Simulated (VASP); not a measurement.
VASP ran on this input.

KPOINTS:
```
Automatic mesh
0
Gamma
12 12 12
0 0 0
```

### POSCAR
```
Al
1
    0.0000000000     2.0250000000     2.0250000000
    2.0250000000     0.0000000000     2.0250000000
    2.0250000000     2.0250000000     0.0000000000
Al
1
Direct
  0.0000000000   0.0000000000   0.0000000000
```

**INCAR**
```
SYSTEM = Al
PREC = Accurate
ENCUT = 400
EDIFF = 1E-6
NELM = 100
ALGO = Normal
LREAL = .FALSE.
LASPH = .TRUE.
ISMEAR = 0
SIGMA = 1.0
GGA = PE
LWAVE = .FALSE.
LCHARG = .FALSE.
ISIF = 2
```

POTCAR, in this order: Al (PBE.64 set). Program: vasp_std.

Does this input run properly? What does VASP do?

There is a fault: SIGMA is far too large. The run ends without an error. Against the sound run, the energy per atom (σ→0) increases by 0.004 eV/atom; the pressure goes up by 0.49 GPa.

### standard output
```
 POSCAR found type information on POSCAR Al
 POSCAR found :  1 types and       1 ions
 Reading from existing POTCAR
 Reading from existing POTCAR
 LDA part: xc-table for (Slater+PW92), standard interpolation
 POSCAR, INCAR and KPOINTS ok, starting setup
 WAVECAR not read
 entering main loop
       N       E                     dE             d eps       ncg     rms          rms(c)
DAV:   1    -0.208938985821E+01   -0.20894E+01   -0.72224E+02   810   0.245E+02
DAV:   2    -0.385800540847E+01   -0.17686E+01   -0.15976E+01   980   0.280E+01
DAV:   3    -0.386989353286E+01   -0.11888E-01   -0.11876E-01   980   0.268E+00
DAV:   4    -0.386992080318E+01   -0.27270E-04   -0.27270E-04   975   0.123E-01
DAV:   5    -0.386992101113E+01   -0.20795E-06   -0.20747E-06   950   0.922E-03    0.129E+00
DAV:   6    -0.385709585025E+01    0.12825E-01   -0.16558E-03   850   0.304E-01    0.749E-01
DAV:   7    -0.384771655614E+01    0.93793E-02   -0.49905E-03   870   0.491E-01    0.144E-01
DAV:   8    -0.384771336433E+01    0.31918E-05   -0.24473E-05   880   0.523E-02    0.723E-03
DAV:   9    -0.384771187620E+01    0.14881E-05   -0.10569E-06   865   0.703E-03    0.118E-03
DAV:  10    -0.384771152024E+01    0.35596E-06   -0.57408E-09   480   0.819E-04
   1 F= -.38477115E+01 E0= -.37489622E+01  d E =-.197499E+00
```

**OUTCAR**
```
------------------------ aborting loop because EDIFF is reached ----------------------------------------
  FORCE on cell =-STRESS in cart. coord.  units (eV):
  Direction    XX          YY          ZZ          XY          YZ          ZX
  --------------------------------------------------------------------------------------
  Total        0.0099062      0.0099062      0.0099062      0.0000000     -0.0000000      0.0000000
  in kB        0.9556839      0.9556839      0.9556839      0.0000000     -0.0000000      0.0000000
  external PRESSURE =       0.9556839 kB  Pullay stress =       0.0000000 kB
  volume of cell :       16.61
      direct lattice vectors                 reciprocal lattice vectors
     0.000000000  2.025000000  2.025000000    -0.246913580  0.246913580  0.246913580
     2.025000000  0.000000000  2.025000000     0.246913580 -0.246913580  0.246913580
     2.025000000  2.025000000  0.000000000     0.246913580  0.246913580 -0.246913580
 POSITION                                       TOTAL-FORCE (eV/Angst)
 -----------------------------------------------------------------------------------
      0.00000      0.00000      0.00000        -0.000000     -0.000000     -0.000000
 -----------------------------------------------------------------------------------
    total drift:                               -0.000000     -0.000000     -0.000000
  FREE ENERGIE OF THE ION-ELECTRON SYSTEM (eV)
  ---------------------------------------------------
  free  energy   TOTEN  =        -3.8477115202 eV

  energy  without entropy=       -3.6502128598  energy(sigma->0) =       -3.74896219
```
(Selected blocks of OUTCAR.)

To mend it, set ISMEAR = 1, set SIGMA = 0.1.

The mended run (PBE GGA, plane waves, VASP's PBE PAW potentials (set 64)) converges, and its OSZICAR ends with
```
   1 F= -.37531730E+01 E0= -.37534303E+01  d E =0.771969E-03
```

The compound is Al in the fcc structure. The cell was not relaxed at this level.
